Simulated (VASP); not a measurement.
Level of theory: PBE GGA, VASP's PBE PAW potentials (set 64) (plane waves; VASP).

The input files of a VASP run:

**KPOINTS**
```
Automatic mesh
0
Gamma
3 3 2
0 0 0
```

POSCAR:
```
MnAs
1
    1.8600000000    -3.2216140000     0.0000000000
    1.8600000000     3.2216140000     0.0000000000
    0.0000000000     0.0000000000     5.7000000000
Mn As
2 2
Direct
  0.0000000000   0.0000000000   0.5000000000
  0.0000000000   0.0000000000   0.0000000000
  0.3333330000   0.6666670000   0.2500000000
  0.6666670000   0.3333330000   0.7500000000
```

### INCAR
```
PREC = Accurate
MAGMOM = 3.5 3.5 0.0 0.0
GGA = PE
LREAL = .FALSE.
ISPIN = 2   # spin-polarised
ALGO = Normal   # blocked Davidson
LCHARG = .FALSE.
LORBIT = 11
NELM = 100   # most electronic steps
LWAVE = .FALSE.
SYSTEM = MnAs
ISIF = 2
SIGMA = 0.05   # width (eV)
LASPH = .TRUE.   # aspherical one-centre terms
LMAXMIX = 4   # l cut-off of mixed one-centre charges
ENCUT = 300   # plane-wave cut-off (eV)
EDIFF = 1E-6   # SCF stop (eV)
ISMEAR = 0   # Gaussian
```

POTCAR, in this order: Mn_pv As (PBE.64 set). Program: vasp_std.

At this cut-off the stress carries a Pulay error, which pulls relaxed volumes low. Gaps are read on the run's mesh, which can miss a band edge. The moments were started parallel, and other spin orders were not tried in this run.

Task: Estimate the energy per atom (σ→0), cell moment, pressure, band gap (on the k-mesh).

Result: 
The energy per atom (σ→0) is -678.7 kJ/mol-atom. The cell moment is 6.04 μB and the band gap (on the k-mesh) is none (metal, semimetal or under 0.01 eV). The pressure is -5.77 GPa.

File OSZICAR:
```
...
DAV:  11    -0.281404796061E+02   -0.24665E-02   -0.24273E-03   658   0.439E-01    0.604E-01
DAV:  12    -0.281407102914E+02   -0.23069E-03   -0.52092E-03   654   0.529E-01    0.234E-01
DAV:  13    -0.281409496214E+02   -0.23933E-03   -0.57827E-04   650   0.206E-01    0.111E-01
DAV:  14    -0.281410008120E+02   -0.51191E-04   -0.67028E-05   662   0.740E-02    0.631E-02
DAV:  15    -0.281410219975E+02   -0.21185E-04   -0.45208E-05   678   0.548E-02    0.184E-02
DAV:  16    -0.281410238163E+02   -0.18189E-05   -0.92910E-06   600   0.181E-02    0.892E-03
DAV:  17    -0.281410228586E+02    0.95773E-06   -0.66128E-07   336   0.589E-03
   1 F= -.28141023E+02 E0= -.28138904E+02  d E =-.423678E-02  mag=     6.0430
```

The structure is a typed MnAs crystal (P6_3/mmc). The cell was not relaxed at this level. The k-mesh is coarse (spacing up to 0.65 per Å, 2π included), so the numbers may not be converged in it. The run is one of a series of settings (KPOINTS 3×3×2 Γ-centred mesh against the base run), some of them coarse on purpose.
